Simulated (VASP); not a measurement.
# MgIn2Ag3Sn2Se8 (a cell with a defect) in VASP: single point with PBE

Aim: the single point of MgIn2Ag3Sn2Se8 (a cell with a defect) with PBE.

Program: VASP 6.6.1. These are calculated values, not measurements. Logs are shortened: lines on timing, memory, paths and dates and some standing lists are left out, and cuts for length are marked.

### 1 Starting point

The cell holds a defect, 16 atoms: a = 8.240 Å, b = 7.002 Å, c = 7.152 Å, α = 86.49°, β = 88.46°, γ = 87.67°.

The cell was built by a generator and needn't be a form met in nature.

### 2 Single point, PBE

File INCAR:

```
SYSTEM = MgIn2Ag3Sn2Se8
PREC     = Accurate       ! precision mode
ENCUT    = 520            ! plane-wave cutoff, eV
EDIFF    = 1E-6           ! SCF threshold, eV
ISMEAR   = -1             ! smearing method
SIGMA    = 0.1            ! smearing width, eV
LREAL    = Auto         
LASPH    = .TRUE.         ! aspherical terms in the spheres
NELM     = 100            ! most SCF steps
ALGO     = Fast           ! electronic algorithm
ISIF     = 2              ! what is computed and relaxed
LWAVE    = .FALSE.        ! write WAVECAR
LCHARG   = .FALSE.        ! write CHGCAR
GGA      = PE             ! functional
NBANDS   = 82             ! bands
```

File KPOINTS:

```
Automatic mesh
0
Gamma
  3 3 3
  0.5 0.5 0.5
```

File POSCAR:

```
MgIn2Ag3Sn2Se8
1.0
    8.2374050000      0.1641130000      0.1108060000
    0.1423700000      6.9967860000      0.2213370000
    0.0915430000      0.2107860000      7.1481170000
Se In Sn Ag Mg
8 2 2 3 1
Direct
    0.0007870000      0.6594730000      0.1678930000
    0.5136000000      0.3430100000      0.6378970000
    0.2492810000      0.1838890000      0.1227070000
    0.2321260000      0.7988770000      0.6137990000
    0.7624440000      0.1785880000      0.1532940000
    0.7483240000      0.8117730000      0.6169900000
    0.0193300000      0.3175490000      0.6457340000
    0.5159810000      0.6762680000      0.1694280000
    0.0081510000      0.6265710000      0.5266360000
    0.5014730000      0.3663520000      0.0266350000
    0.9884440000      0.3753420000      0.9817930000
    0.4751010000      0.6425550000      0.5170630000
    0.2267130000      0.1638640000      0.5072590000
    0.2547780000      0.8542700000      0.0049250000
    0.7426210000      0.1873490000      0.5306690000
    0.7291770000      0.8682860000      0.0311280000
```

Potentials or basis: VASP PAW PBE potentials, release 64 (Se, In_d, Sn_d, Ag, Mg).

Started as:

```bash
> cat potpaw_PBE.64/Se/POTCAR potpaw_PBE.64/In_d/POTCAR potpaw_PBE.64/Sn_d/POTCAR potpaw_PBE.64/Ag/POTCAR potpaw_PBE.64/Mg/POTCAR > POTCAR
> mpirun -np 1 vasp_std > vasp.out
```

OUTCAR:

```text
SYSTEM = MgIn2Ag3Sn2Se8
   PREC = Accurate
   ENCUT = 520
   EDIFF = 1E-6
   ISMEAR = -1
   LREAL = Auto
   LASPH = .TRUE.
   NELM = 100
   ISIF = 2
   GGA = PE

 ion  position               nearest neighbor table
   1  0.001  0.659  0.168-  11 2.47   9 2.56  14 2.74  16 2.79
   2  0.514  0.343  0.638-  12 2.23  15 2.28  10 2.79  13 2.92
   3  0.249  0.184  0.123-  14 2.50  10 2.54  11 2.67  13 2.75
   4  0.232  0.799  0.614-  12 2.35   9 2.36  13 2.62  14 2.86
   5  0.762  0.179  0.153-  16 2.42  11 2.60  10 2.63  15 2.70
   6  0.748  0.812  0.617-   9 2.55  15 2.66  12 2.72  16 3.01
   7  0.019  0.318  0.646-  13 2.22   9 2.28  11 2.47  15 2.66
   8  0.516  0.676  0.169-  16 2.41  10 2.46  12 2.50  14 2.70
   9  0.008  0.627  0.527-   7 2.28   4 2.36   6 2.55   1 2.56  11 3.61  13 3.65  12 3.85
  10  0.501  0.366  0.027-   8 2.46   3 2.54   5 2.63   2 2.79
  11  0.988  0.375  0.982-   7 2.47   1 2.47   5 2.60   3 2.67   9 3.61
  12  0.475  0.643  0.517-   2 2.23   4 2.35   8 2.50   6 2.72   9 3.85
  13  0.227  0.164  0.507-   7 2.22   4 2.62   3 2.75   2 2.92   9 3.65
  14  0.255  0.854  0.005-   3 2.50   8 2.70   1 2.74   4 2.86
  15  0.743  0.187  0.531-   2 2.28   7 2.66   6 2.66   5 2.70
  16  0.729  0.868  0.031-   8 2.41   5 2.42   1 2.79   6 3.01

  LATTYP: Found a triclinic cell.
 ALAT       =     7.1518100859
 B/A-ratio  =     1.5051858577
 C/A-ratio  =     0.9790155962
 COS(alpha) =     0.0096116486
 COS(beta)  =     0.0613079590
 COS(gamma) =     0.6438376569

  Lattice vectors:

 A1 = (  -0.0915430000,  -0.2107860000,  -7.1481170000)
 A2 = (   8.1458620000,  -0.0466730000,  -7.0373110000)
 A3 = (  -0.1423700000,  -6.9967860000,  -0.2213370000)

Analysis of symmetry for initial positions (statically):
=====================================================================
 Subroutine PRICEL returns:
 Original cell was already a primitive cell.

 Routine SETGRP: Setting up the symmetry group for a
 triclinic supercell.

 Subroutine GETGRP returns: Found  1 space group operations
 (whereof  1 operations were pure point group operations)
 out of a pool of  2 trial point group operations.

The static configuration has the point symmetry C_1 .

Analysis of symmetry for dynamics (positions and initial velocities):
=====================================================================
 Subroutine PRICEL returns:
 Original cell was already a primitive cell.

 Routine SETGRP: Setting up the symmetry group for a
 triclinic supercell.

 Subroutine GETGRP returns: Found  1 space group operations
 (whereof  1 operations were pure point group operations)
 out of a pool of  2 trial point group operations.

The dynamic configuration has the point symmetry C_1 .

 Subroutine INISYM returns: Found  1 space group operations
 (whereof  1 operations are pure point group operations),
 and found     1 'primitive' translations

----------------------------------------------------------------------------------------

                                     Primitive cell

  volume of cell :     411.3686

  direct lattice vectors                    reciprocal lattice vectors
     8.237405000  0.164113000  0.110806000     0.121465723 -0.002424627 -0.001484063
     0.142370000  6.996786000  0.221337000    -0.002794920  0.143112003 -0.004184340
     0.091543000  0.210786000  7.148117000    -0.001796349 -0.004393789  0.140049553

  length of vectors
     8.239784717  7.001733615  7.151810086     0.121498984  0.143200439  0.140129974

  position of ions in fractional coordinates (direct lattice)
     0.000787000  0.659473000  0.167893000
     0.513600000  0.343010000  0.637897000
     0.249281000  0.183889000  0.122707000
     0.232126000  0.798877000  0.613799000
     0.762444000  0.178588000  0.153294000
     0.748324000  0.811773000  0.616990000
[... 8 lines left out ...]
     0.742621000  0.187349000  0.530669000
     0.729177000  0.868286000  0.031128000

  ion indices of the primitive-cell ions
   primitive index   ion index
                 1           1
                 2           2
                 3           3
                 4           4
                 5           5
                 6           6
[... 8 lines left out ...]
                15          15
                16          16

----------------------------------------------------------------------------------------

 KPOINTS: Automatic mesh

Automatic generation of k-mesh.
 Grid dimensions read from file:
 generate k-points for:    3    3    3

 Generating k-lattice:

  Cartesian coordinates                     Fractional coordinates (reciprocal lattice)
     0.040488574 -0.000808209 -0.000494688     0.333333333 -0.000000000 -0.000000000
    -0.000931640  0.047704001 -0.001394780    -0.000000000  0.333333333  0.000000000
    -0.000598783 -0.001464596  0.046683184     0.000000000  0.000000000  0.333333333

  Length of vectors
     0.040499661  0.047733480  0.046709991

  Shift w.r.t. Gamma in fractional coordinates (k-lattice)
     0.500000000  0.500000000  0.500000000

 Subroutine IBZKPT returns following result:
 ===========================================

 Found     14 irreducible k-points:

 Following reciprocal coordinates:
            Coordinates               Weight
  0.166667  0.166667  0.166667      2.000000
  0.500000  0.166667  0.166667      2.000000
 -0.166667  0.166667  0.166667      2.000000
  0.166667  0.500000  0.166667      2.000000
  0.500000  0.500000  0.166667      2.000000
 -0.166667  0.500000  0.166667      2.000000
  0.166667 -0.166667  0.166667      2.000000
  0.500000 -0.166667  0.166667      2.000000
 -0.166667 -0.166667  0.166667      2.000000
  0.166667  0.166667  0.500000      2.000000
  0.500000  0.166667  0.500000      2.000000
 -0.166667  0.166667  0.500000      2.000000
  0.166667  0.500000  0.500000      2.000000
  0.500000  0.500000  0.500000      1.000000
   k-points           NKPTS =     14   k-points in BZ     NKDIM =     14   number of bands    NBANDS=     82
   number of dos      NEDOS =    301   number of ions     NIONS =     16
   total plane-waves  NPLWV = 186624
   dimension x,y,z NGX =    64 NGY =   54 NGZ =   54
   dimension x,y,z NGXF=   128 NGYF=  108 NGZF=  108
   ions per type =               8   2   2   3   1
   NGX,Y,Z   is equivalent  to a cutoff of  12.91, 12.82, 12.55 a.u.
   NGXF,Y,Z  is equivalent  to a cutoff of  25.83, 25.64, 25.10 a.u.
 SYSTEM =  MgIn2Ag3Sn2Se8
   PREC   = accura    normal or accurate (medium, high low for compatibility)
   ISTART =      0    job   : 0-new  1-cont  2-samecut
   ICHARG =      2    charge: 1-file 2-atom 10-const
   ISPIN  =      1    spin polarized calculation?
   LNONCOLLINEAR =      F non collinear calculations
   LSORBIT =      F    spin-orbit coupling
   LASPH  =      T    aspherical Exc in radial PAW
   ENCUT  =  520.0 eV  38.22 Ry    6.18 a.u.  15.32 13.02 13.30*2*pi/ulx,y,z
   NELM   =    100;   NELMIN=  2; NELMDL= -5     # of ELM steps
   EDIFF  = 0.1E-05   stopping-criterion for ELM
   LREAL  =      T    real-space projection
   EDIFFG = 0.1E-04   stopping-criterion for IOM
   NSW    =      0    number of steps for IOM
   IBRION =     -1    ionic relax: 0-MD 1-quasi-New 2-CG
   NFREE  =      0    steps in history (QN), initial steepest desc. (CG)
   ISIF   =      2    stress and relaxation
   ISYM   =      2    0-nonsym 1-usesym 2-fastsym
   POTIM  = 0.5000    time-step for ionic-motion
   TEBEG  =    0.0;   TEEND  =   0.0 temperature during run
   PSTRESS=    0.0 pullay stress
   NELECT =     137.0000    total number of electrons
   NUPDOWN=      -1.0000    fix difference up-down
   EMIN   =  10.00;   EMAX   =-10.00  energy-range for DOS
   EFERMI =   0.00;   METHOD = LEGACY
   ISMEAR =    -1;   SIGMA  =   0.10  broadening in eV -4-tet -1-fermi 0-gaus
   EFERMI_NEDOS =   21; number of points for ismear=-14 and -15
   IALGO  =     68    algorithm
   IMIX   =      4    mixing-type and parameters
     AMIX     =   0.40;   BMIX     =  1.00
     AMIX_MAG =   1.60;   BMIX_MAG =  1.00
  volume/ion in A,a.u.               =      25.71       173.50
  Fermi-wavevector in a.u.,A,eV,Ry     =   1.134762  2.144388 17.520002  1.287684
  Thomas-Fermi vector in A             =   2.271466
   LORBIT       =      0    0 simple, 1 ext, 2 COOP (PROOUT), +10 PAW based schemes
   GGA     = PE    functional components
   LHFCALC =     F    Hartree Fock is set to
   AEXX    =    0.0000 exact exchange contribution
   IVDW    =     0    specifies the selected vdW correction
   LEPSILON=     F    determine dielectric tensor
   LRPA    =     F    only Hartree local field effects (RPA)
 non-spin polarized calculation
 RMM-DIIS sequential band-by-band and
  energy-cutoff  :      520.00
  volume of cell :      411.37
 maximum number of plane-waves:     11102
 NGX is ok and might be reduce to    64
   NGX = 31   NGY = 27   NGZ = 27

 number of electron     137.0000018 magnetization

 Free energy of the ion-electron system (eV)
  ---------------------------------------------------
  ext. energy  EPLUGINS =         0.00000000
  ---------------------------------------------------
  free energy    TOTEN  =       -50.59738169 eV

  energy without entropy =      -50.40453936  energy(sigma->0) =      -50.50096052

 E-fermi :   5.5491     XC(G=0):  -9.2567

 val. band max:        5.5332910375   @ k =   0.1667   0.5000   0.5000
 cond. band min:       5.5538501851   @ k =   0.5000   0.1667   0.5000
 fundamental gap:      0.0205591476
 Fermi energy:         5.5490704793

 k-point     1 :       0.1667    0.1667    0.1667
  band No.  band energies     occupation
      1     -17.6003      2.00000
      2     -17.5217      2.00000
      3     -17.4311      2.00000
      4     -17.3880      2.00000
      5     -17.3593      2.00000
      6     -16.9751      2.00000
[... 72 lines left out ...]
     79       8.5052      0.00000
     80       8.6492      0.00000

 k-point     2 :       0.5000    0.1667    0.1667
  band No.  band energies     occupation
      1     -17.6003      2.00000
      2     -17.5217      2.00000
      3     -17.4311      2.00000
      4     -17.3880      2.00000
      5     -17.3593      2.00000
      6     -16.9751      2.00000
[... 72 lines left out ...]
     79       8.5272      0.00000
     80       8.8143      0.00000
[... 911 lines left out ...]
     79       8.2748      0.00000
     80       8.5837      0.00000

 k-point    14 :       0.5000    0.5000    0.5000
  band No.  band energies     occupation
      1     -17.6002      2.00000
      2     -17.5217      2.00000
      3     -17.4311      2.00000
      4     -17.3880      2.00000
      5     -17.3593      2.00000
      6     -16.9750      2.00000
[... 72 lines left out ...]
     79       8.5866      0.00000
     80       8.7188      0.00000
 [bands above 80 left out]

------------------------ aborting loop because EDIFF is reached ----------------------------------------

  FORCE on cell =-STRESS in cart. coord.  units (eV):
  Direction    XX          YY          ZZ          XY          YZ          ZX
  --------------------------------------------------------------------------------------
  -------------------------------------------------------------------------------------
  Total       34.2465639     48.0829205     29.3899050     -5.0456826      3.1894505     -7.8436439
  in kB      133.3817459    187.2708718    114.4662820    -19.6516635     12.4221068    -30.5490187
  external PRESSURE =     145.0396332 kB  Pullay stress =       0.0000000 kB

 VOLUME and BASIS-vectors are now :
 -----------------------------------------------------------------------------
  energy-cutoff  :      520.00
  volume of cell :      411.37
      direct lattice vectors                 reciprocal lattice vectors
     8.237405000  0.164113000  0.110806000     0.121465723 -0.002424627 -0.001484063
     0.142370000  6.996786000  0.221337000    -0.002794920  0.143112003 -0.004184340
     0.091543000  0.210786000  7.148117000    -0.001796349 -0.004393789  0.140049553

 POSITION                                       TOTAL-FORCE (eV/Angst)
 -----------------------------------------------------------------------------------
      0.11574      4.64971      1.34617        -0.032416      2.452935      0.422184
      4.33796      2.61872      4.69259        -1.862719     -4.244217      2.640984
      2.09084      1.35341      0.94545        -0.158111     -0.199075      0.711034
      2.08204      5.75705      4.59005        -0.380816      2.975914      2.385527
      6.32002      1.40698      1.21977        -0.557745     -0.424493      0.840021
      6.33630      5.93266      4.67291        -0.380826      0.689443      1.369979
[... 8 lines left out ...]
      6.19252      1.54457      3.91704         2.035719     -1.301567     -0.961588
      6.13299      6.20144      0.49549         1.197956     -0.568788     -1.064575
 -----------------------------------------------------------------------------------
    total drift:                                0.015073      0.002287      0.024927

  FREE ENERGIE OF THE ION-ELECTRON SYSTEM (eV)
  ---------------------------------------------------
  free  energy   TOTEN  =       -50.5973816865 eV

  energy  without entropy=      -50.4045393604  energy(sigma->0) =      -50.50096052
```

It took 25 min on 1 thread of AMD EPYC 7R13 (Zen 3), shared host; peak memory 0.61 GiB.

What came out:

```
Free energy            : -50.5974 eV
Pressure               : 14.5 GPa
Largest force          : 5.335 eV/Å
Band gap on the k mesh : none (metal or under the smearing width)
```

Forces on the atoms (eV/Å):
```
Se  -0.032  2.453  0.422
Se  -1.863 -4.244  2.641
Se  -0.158 -0.199  0.711
Se  -0.381  2.976  2.386
Se  -0.558 -0.424  0.840
Se  -0.381  0.689  1.370
Se  -2.177 -3.016 -0.037
Se  -0.685  0.798 -0.879
In  -1.981  2.306 -1.913
In   0.120 -0.853 -1.146
Sn   0.098 -0.446  0.943
Sn   2.167  3.832 -1.069
Ag   2.773 -1.431 -1.915
Ag  -0.175 -0.570 -0.327
Ag   2.036 -1.302 -0.962
Mg   1.198 -0.569 -1.065
```
